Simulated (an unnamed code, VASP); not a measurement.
# Li2Gd2Al8ZnSi17O51 in two plane-wave programs, part 2 of 3

One calculation is typed for both programs; each brings its own data sets. How far apart do they land? Of the first pair: The structure shown is frame 23 of the unnamed code's trajectory.

VASP 6.6.1 and the unnamed code.

So far: The starting structure; the unnamed code: dynamics, PBE.

**3. VASP: single point, PBE, pair 1**

Level of this step: PBE, spin-polarised from a ferromagnetic start; plane waves and PAW (Si, Al, Li_sv, Zn, Gd, O) (VASP).

The same cell, functional, mesh and smearing now go to VASP, with its own data sets.

Lines of VASP's logs that name or quote its potential files are left out.

INCAR reads:

```
SYSTEM = Li2Gd2Al8ZnSi17O51
PREC = Accurate
ENCUT = 650
EDIFF = 1E-06
NELM = 200
ISMEAR = -1
SIGMA = 0.05
LREAL = Auto
ALGO = Normal
GGA = PE
NBANDS = 288
ISPIN = 2
MAGMOM = 0 0 0 0 -0 0 -0 -0 -0 0 -0 0 0 -0 -0 0 0 0 -0 0 0 0 0 0 0 0 0 0 6.74 6.73 0 0 0 0 0 0 0 0 0 0 0 0 0 0 0 0 0 0 0.01 0 0 0 0 -0 -0 0 0 0 0 0 0 -0 0 0 -0 0 -0 0 0 0 -0 -0 0 -0 0 -0 0 -0 0 0 0
LASPH = .TRUE.
LMAXMIX = 6
AMIX = 0.2
BMIX = 1E-04
AMIX_MAG = 0.8
BMIX_MAG = 1E-04
LORBIT = 11
LWAVE = .FALSE.
LCHARG = .FALSE.
ISIF = 2
GGA_COMPAT = .FALSE.
NCORE = 2
```

POSCAR reads:

```
Li2Gd2Al8ZnSi17O51
1.0
   10.1375100000      0.0000000000      0.0000000000
    0.0000000000     10.1375100000      0.0000000000
    0.0000000000      0.0000000000     10.1375100000
Si Al Li Zn Gd O
17 8 2 1 2 51
Direct
    0.6559303024      0.9739965731      0.2980909513
    0.7723001013      0.9487142306      0.0264562008
    0.1454992400      0.2640786544      0.5479550698
    0.7711854292      0.1581552077      0.5307516343
    0.0015082599      0.6194321880      0.8826822366
    0.0295634727      0.2542241635      0.2586729877
    0.7718167479      0.7408919942      0.6806306480
    0.1888530813      0.2458789190      0.9924429174
    0.0765769898      0.7141004053      0.1785251013
    0.4207739376      0.3987172392      0.5050648532
    0.2369615418      0.7842951573      0.7599400642
    0.6957329758      0.1923647917      0.8338142207
    0.9508449313      0.6921522149      0.4363990763
    0.5151758173      0.4376025276      0.2391810218
    0.0282811065      0.9940804004      0.5943274039
    0.3486556363      0.9899768286      0.9419078255
    0.8050990825      0.4121820842      0.3561624107
    0.2854843053      0.9745884344      0.5046209572
    0.0469444666      0.0012715154      0.8860262530
    0.1036151876      0.9807635208      0.2819725948
    0.4682708081      0.3638960652      0.9546723012
    0.5484581520      0.9923344095      0.6886996906
    0.3571389819      0.9305243595      0.2298296130
    0.2378394695      0.6505739575      0.3776864338
    0.9869583359      0.3210946278      0.8083345910
    0.4188207952      0.1912501196      0.2451193636
    0.7656811189      0.7370350313      0.2003351908
    0.6190573425      0.4681425715      0.7494049328
    0.5029440168      0.6977748974      0.9911802800
    0.5167047924      0.7280880611      0.4976764511
    0.8491138356      0.6719105579      0.8100115314
    0.1088728889      0.6940658998      0.7806946676
    0.6441719910      0.8175478988      0.3460711753
    0.7823913367      0.0000581997      0.1782291707
    0.2645718722      0.0600443304      0.3183424727
    0.5506874962      0.2637235376      0.8292766172
    0.9071852950      0.1004980513      0.5858243296
    0.9341544423      0.9539226102      0.0010643639
    0.3080144927      0.2877629714      0.5669834111
    0.2093117541      0.9182826947      0.8726501873
    0.2145793198      0.8575281307      0.6199254057
    0.7658981347      0.3146334751      0.4913040776
    0.4560883294      0.0214549727      0.8346132334
    0.9841371303      0.9442160846      0.7465344054
    0.0501207890      0.3213806941      0.6494099636
    0.1045818944      0.2963153674      0.3873041802
    0.2790527457      0.1040788123      0.0303032993
    0.0312700061      0.4615531822      0.8996094702
    0.5536566672      0.5168330290      0.9049954081
    0.5111018386      0.0167891326      0.2339529135
    0.3224953662      0.8211878459      0.3682363815
    0.6611781394      0.8656563594      0.7099869692
    0.8182581324      0.2920934233      0.8158808228
    0.6629537234      0.1288087509      0.6578538517
    0.4501006657      0.9494639216      0.5565271945
    0.8690201045      0.7744899882      0.5561326203
    0.1481231584      0.8577846039      0.1601379431
    0.0457114222      0.9055872695      0.4399009224
    0.2922709817      0.3415335719      0.9166057543
    0.4267221438      0.3454201278      0.3454201278
    0.0971638992      0.6415579368      0.4746925034
    0.8913628692      0.3402117482      0.2434818807
    0.6457009660      0.6344654654      0.6412028200
    0.6955554175      0.0635461765      0.9314318802
    0.0575190555      0.1792747923      0.9000928236
    0.5505789883      0.4007788895      0.5874716770
    0.4645914036      0.5979772153      0.1865349578
    0.3991414065      0.8900410456      0.0647594922
    0.6836885981      0.0873488657      0.4089071182
    0.0107324185      0.6752743031      0.0368137738
    0.3601772033      0.5604236149      0.4717233325
    0.6912940160      0.8014295424      0.0165129307
    0.6605961424      0.4461549236      0.2980021721
    0.1300516596      0.3035755328      0.1342341463
    0.9824513120      0.0978938615      0.2503573363
    0.3784361248      0.7206799303      0.8027908234
    0.9339374264      0.7360091383      0.2694251350
    0.5161918459      0.3247345749      0.1155214643
    0.1611934292      0.0954277727      0.5709982037
    0.8637229458      0.5488724549      0.4117875100
    0.1836841591      0.5948008929      0.2231021227
```

KPOINTS reads:

```
Automatic mesh
0
Gamma
1 1 1
0 0 0
```

PAW data sets: Si, Al, Li_sv, Zn, Gd and O (PBE family, release 64).

Started as:

```
> mpirun -np 8 vasp_gam
```

Numbers of over 12 decimals in the logs are rounded to 6 here.

The log of the run:

```text
[banner, memory and clock lines left out]
running    8 mpi-ranks, on    1 nodes
[...]
LDA part: xc-table for (Slater+PW92), standard interpolation
 POSCAR, INCAR and KPOINTS ok, starting setup
[...]
entering main loop
       N       E                     dE             d eps       ncg     rms          rms(c)
DAV:   1     0.622931346377E+04    0.62293E+04   -0.26352E+05  2168   0.546E+03
DAV:   2     0.667454776539E+03   -0.55619E+04   -0.51001E+04  2248   0.105E+03
DAV:   3    -0.551177360421E+03   -0.12186E+04   -0.11252E+04  2208   0.340E+02
DAV:   4    -0.680037789365E+03   -0.12886E+03   -0.12669E+03  1856   0.860E+01
[...]
DAV:  24    -0.616172586301E+03    0.11147E-05   -0.15550E-05  1712   0.389E-02    0.627E-02
DAV:  25    -0.616172588687E+03   -0.23862E-05   -0.25497E-05  1400   0.968E-03    0.167E-01
DAV:  26    -0.616172588594E+03    0.93423E-07   -0.69794E-07   744   0.877E-03
   1 F= -.61617259E+03 E0= -.61617259E+03  d E =-.530046E-10  mag=    14.0000
```

Hardware: 8 MPI ranks of AMD EPYC 9R45 (Zen 5), shared host.

OUTCAR, selected parts (step 3):

```text
  Total      -17.1979304    -25.5534428    -20.9021445      0.1812341     18.9841741      4.7303662
  in kB      -26.4480028    -39.2976080    -32.1445641      0.2787127     29.1949948      7.2746392
  external PRESSURE =     -32.6300583 kB  Pullay stress =       0.0000000 kB

  FREE ENERGIE OF THE ION-ELECTRON SYSTEM (eV)
  ---------------------------------------------------
  free  energy   TOTEN  =      -616.1725885938 eV

  energy  without entropy=     -616.1725885938  energy(sigma->0) =     -616.17258859

 magnetization (x)
# of ion       s       p       d       f       tot
--------------------------------------------------
    1        0.000   0.000   0.000   0.000   0.000
    2       -0.000  -0.000   0.000   0.000  -0.000
    3       -0.000   0.000   0.000   0.000   0.000
    4        0.000   0.000   0.000   0.000   0.000
    5       -0.000   0.000   0.000   0.000  -0.000
    6       -0.000   0.000   0.000   0.000   0.000
    7        0.000   0.000   0.000   0.000   0.000
    8       -0.000   0.000   0.000   0.000   0.000
    9        0.000   0.000   0.000   0.000   0.000
   10        0.000   0.000   0.000   0.000   0.000
   11        0.000   0.000   0.000   0.000   0.000
   12       -0.000   0.000   0.000   0.000   0.000
   13       -0.000   0.000   0.000   0.000  -0.000
[...]
--------------------------------------------------
tot         -0.017  -0.152   0.074  13.655  13.560

[... 3 further parts left out ...]
[key lines of the parts left out:]
E-fermi :   3.4387
```

Without U or exact exchange, f electrons of an open shell come out too delocalised.

**4. Differences**

Known differences besides the potentials themselves: VASP starts from the moments at which the unnamed code ended; the cutoff is 420 eV in the unnamed code and 650 eV in VASP (PREC = Accurate, projectors in real space). Total energies have different zeros and are not compared.

Forces on 10 of the 81 atoms, those with the largest forces and the largest differences (eV/Å; atoms numbered as in POSCAR):

| atom | unnamed code x, y, z | VASP x, y, z |
| --- | --- | --- |
| Si3 | 3.125, -0.530, -3.274 | 3.141, -0.530, -3.314 |
| Si6 | -1.136, -1.071, -2.963 | -1.127, -1.015, -3.013 |
| Si14 | -1.302, 1.292, -2.896 | -1.292, 1.302, -2.892 |
| Zn28 | 0.240, 0.004, -2.384 | 0.312, -0.029, -2.447 |
| O34 | -3.739, -1.255, 2.360 | -3.757, -1.247, 2.415 |
| O43 | -0.432, -0.289, -0.638 | -0.390, -0.295, -0.702 |
| O44 | 0.538, 0.150, -4.027 | 0.525, 0.126, -4.036 |
| O46 | 1.279, 0.153, 4.158 | 1.290, 0.139, 4.206 |
| O49 | -1.082, -1.629, 1.696 | -1.124, -1.634, 1.812 |
| O67 | 1.227, -3.382, 1.212 | 1.214, -3.366, 1.224 |

The forces differ by 25 meV/Å r.m.s., which is 2.0 % of the r.m.s. force of 1.206 eV/Å (both taken over all components). VASP's last cycles still show a density residual of 2e-02, so its state may not be settled. At the cell compared the moments add up to 1.21 μB in the unnamed code and 13.57 μB in VASP, so unlike magnetic states are compared.

**5. The unnamed code: dynamics, PBE**

One frame of this run of dynamics is then solved in both programs, so the motion causes no difference.

The structure compared here is frame 47 of the unnamed code's trajectory.

This is the run of step 2 again, met here at its other cell.

**6. VASP: single point, PBE, pair 2**

The same cell, functional, mesh and smearing now go to VASP, with its own data sets.

INCAR is that of step 3.

POSCAR reads:

```
Li2Gd2Al8ZnSi17O51
1.0
   10.1375100000      0.0000000000      0.0000000000
    0.0000000000     10.1375100000      0.0000000000
    0.0000000000      0.0000000000     10.1375100000
Si Al Li Zn Gd O
17 8 2 1 2 51
Direct
    0.6469340104      0.9674367769      0.2868850438
    0.7791854213      0.9462086844      0.0305301795
    0.1577606335      0.2690798825      0.5423521161
    0.7567834705      0.1624462023      0.5255432547
    0.9935970470      0.6157429191      0.8767636234
    0.0235659447      0.2503672006      0.2451785498
    0.7686404255      0.7390276310      0.6878316273
    0.1944165776      0.2420219561      0.0088769333
    0.0759456711      0.7104505939      0.1621897290
    0.4141944126      0.4008578043      0.5032991336
    0.2242858453      0.7794123014      0.7544554827
    0.6844974752      0.1930257036      0.8304504755
    0.9480631832      0.6812027806      0.4406900708
    0.5171092310      0.4384903196      0.2330355284
    0.0247891247      0.9899669643      0.5857059574
    0.3352401132      0.9890101218      0.9425884660
    0.8026724511      0.4087690172      0.3636001345
    0.2780663102      0.9726254277      0.4959205959
    0.0382441053      0.0017252757      0.8933160115
    0.0964635300      0.9788399716      0.2883449683
    0.4631709365      0.3579379946      0.9588350591
    0.5435950248      0.9881223298      0.6859771285
    0.3572376254      0.9312148644      0.2337063046
    0.2397432900      0.6490252537      0.3827863055
    0.9854688183      0.3290946199      0.8047242370
    0.4629243276      0.1904116494      0.2503770650
    0.7581546159      0.7325763427      0.2077926434
    0.6214445165      0.4737455253      0.7472742320
    0.5086653429      0.6961571431      0.9865045756
    0.5201770454      0.7317378725      0.4973114700
    0.8516292462      0.6518464593      0.8162556683
    0.1051934844      0.6738341072      0.7738093477
    0.6520733395      0.8179326087      0.3345792014
    0.7561817448      0.9905686899      0.1839702254
    0.2584954294      0.0491738109      0.3308997969
    0.5547417462      0.2668308095      0.8513234512
    0.9034171113      0.1144561140      0.5686899446
    0.9312148644      0.9387216387      0.0120532557
    0.3149885919      0.2999947719      0.5688181812
    0.2043795764      0.9185194392      0.8750274969
    0.2075460345      0.8690792907      0.6249660913
    0.7887538459      0.3163104155      0.4873977929
    0.4380858810      0.0211393133      0.8267316136
    0.9890298505      0.9355650451      0.7351213464
    0.0515116631      0.3354078072      0.6420018328
    0.1000640197      0.2999454501      0.3902930799
    0.2630823545      0.1010405908      0.0439851601
    0.0272453492      0.4695137169      0.9020065085
    0.5378736988      0.5060808818      0.9214096953
    0.5060414244      0.0175782811      0.2397630187
    0.3265792093      0.8072988337      0.3749540074
    0.6717921857      0.8698684391      0.7033186650
    0.8041126470      0.3064460602      0.8357870917
    0.6703026680      0.1462587953      0.6739327507
    0.4447245921      0.9514663857      0.5449957633
    0.8648277536      0.7590128148      0.5584310151
    0.1655436098      0.8597870680      0.1757433532
    0.0421602543      0.9283344727      0.4479995581
    0.3031119082      0.3390576187      0.9182826947
    0.4348109151      0.3538048298      0.3525816497
    0.0961380063      0.6510770396      0.4871511841
    0.8813308199      0.3311759988      0.2397531544
    0.6602311613      0.6311017202      0.6400980122
    0.7072249497      0.0669197860      0.9344109155
    0.0797335835      0.1893265703      0.9058536070
    0.5582337280      0.4048232751      0.5777355583
    0.4814791798      0.5776665079      0.1852229985
    0.3930945568      0.8813604130      0.0501306534
    0.6881275580      0.0772477660      0.4147862739
    0.0035906253      0.6741201735      0.0263476929
    0.3617061783      0.5539821909      0.4762905289
    0.7031509710      0.8067562942      0.0313883784
    0.6650646954      0.4664853598      0.2942339884
    0.1279505520      0.3015533400      0.1425892552
    0.9949198570      0.0992452782      0.2370897785
    0.3753387173      0.7224259212      0.7911706129
    0.9603048480      0.7402705398      0.2782537329
    0.5100364883      0.3271809350      0.1236003713
    0.1595164888      0.1024610580      0.5692226198
    0.8603296076      0.5506776319      0.4186728299
    0.1835066007      0.6102484732      0.2230626653
```

KPOINTS is that of step 3.

Started as:

```
> mpirun -np 8 vasp_gam
```

The log of the run:

```text
[... set-up lines as in an earlier step ...]
 entering main loop
       N       E                     dE             d eps       ncg     rms          rms(c)
DAV:   1     0.627345996551E+04    0.62735E+04   -0.26282E+05  2152   0.548E+03
DAV:   2     0.655302196994E+03   -0.56182E+04   -0.51881E+04  2248   0.105E+03
DAV:   3    -0.559455552316E+03   -0.12148E+04   -0.11207E+04  2256   0.341E+02
DAV:   4    -0.686469146209E+03   -0.12701E+03   -0.12501E+03  1856   0.836E+01
[...]
DAV:  22    -0.617253067453E+03   -0.33829E-05   -0.68037E-05  2184   0.267E-02    0.950E-02
DAV:  23    -0.617253071269E+03   -0.38162E-05   -0.20540E-05  1824   0.422E-02    0.157E-01
DAV:  24    -0.617253072175E+03   -0.90603E-06   -0.44319E-06  1080   0.171E-02
   1 F= -.61725307E+03 E0= -.61725307E+03  d E =-.150488E-07  mag=    14.0000
```

From OUTCAR (step 6):

```text
  Total        0.9372134     11.8379777    -16.3114650     -0.0558479     14.7299975     -0.5396935
  in kB        1.4413026     18.2051480    -25.0847435     -0.0858862     22.6526684     -0.8299728
  external PRESSURE =      -1.8127643 kB  Pullay stress =       0.0000000 kB

  FREE ENERGIE OF THE ION-ELECTRON SYSTEM (eV)
  ---------------------------------------------------
  free  energy   TOTEN  =      -617.2530721748 eV

  energy  without entropy=     -617.2530721597  energy(sigma->0) =     -617.25307217

 magnetization (x)
# of ion       s       p       d       f       tot
--------------------------------------------------
    1        0.000   0.000   0.000   0.000   0.000
    2       -0.000  -0.000   0.000   0.000  -0.000
    3       -0.000   0.000   0.000   0.000   0.000
    4        0.000   0.000   0.000   0.000   0.000
    5       -0.000   0.000   0.000   0.000   0.000
    6       -0.000  -0.000   0.000   0.000  -0.000
    7        0.000  -0.000   0.000   0.000   0.000
    8       -0.000   0.000   0.000   0.000   0.000
    9       -0.000  -0.000   0.000   0.000  -0.000
   10        0.000   0.000   0.000   0.000   0.000
   11        0.000  -0.000   0.000   0.000   0.000
   12        0.000   0.000   0.000   0.000   0.000
   13       -0.000   0.000   0.000   0.000   0.000
[...]
--------------------------------------------------
tot         -0.018  -0.150   0.072  13.661  13.565

[... 1 part as in an earlier step ...]

[... 2 further parts left out ...]
[key lines of the parts left out:]
E-fermi :   3.0822
```

The run ends at a pressure of -0.18 GPa, with forces up to 4.9 eV/Å.

**7. Side by side**

Forces on 9 of the 81 atoms, those with the largest forces and the largest differences (eV/Å; atoms numbered as in POSCAR):

| atom | unnamed code x, y, z | VASP x, y, z |
| --- | --- | --- |
| Si1 | 0.203, 1.442, 3.386 | 0.219, 1.519, 3.440 |
| Si6 | -0.757, 2.143, 3.915 | -0.754, 2.208, 3.937 |
| Si10 | 3.400, 1.731, 0.914 | 3.402, 1.736, 0.939 |
| Si12 | 3.901, -0.143, 1.537 | 3.896, -0.172, 1.537 |
| Si15 | -1.563, 3.442, 3.132 | -1.567, 3.463, 3.148 |
| O48 | -0.357, -3.811, -0.893 | -0.355, -3.887, -0.900 |
| O58 | 0.305, -1.687, -3.135 | 0.324, -1.701, -3.212 |
| O59 | -3.675, -1.985, 2.263 | -3.692, -1.986, 2.260 |
| O67 | -1.474, 3.363, -1.220 | -1.499, 3.441, -1.251 |

The forces differ by 27 meV/Å r.m.s., which is 2.1 % of the r.m.s. force of 1.269 eV/Å (both taken over all components). VASP's last cycles still show a density residual of 2e-02, so its state may not be settled. At the cell compared the moments add up to 1.21 μB in the unnamed code and 13.59 μB in VASP, so unlike magnetic states are compared.

**8. The unnamed code: dynamics, PBE**

One frame of this run of dynamics is then solved in both programs, so the motion causes no difference.

The structure compared here is frame 70 of the unnamed code's trajectory.

This is the run of step 2 again, met here at its other cell.

[end of part 2 of 3]

[Lines on the potential files, build, host, timing and source positions are cut from VASP's logs without a mark.]

[Logs are printed without paths, hosts, clocks, repeated set-up lines and the standing remarks that a program may print on its own settings, such as how far it seeks lower states.]

[Hosts, paths, dates, database ids (printed as entryN), source tags and the programs' standing remarks are cut or masked in the printed files.]

[VASP runs that did not converge can be left out without a line of their own.]
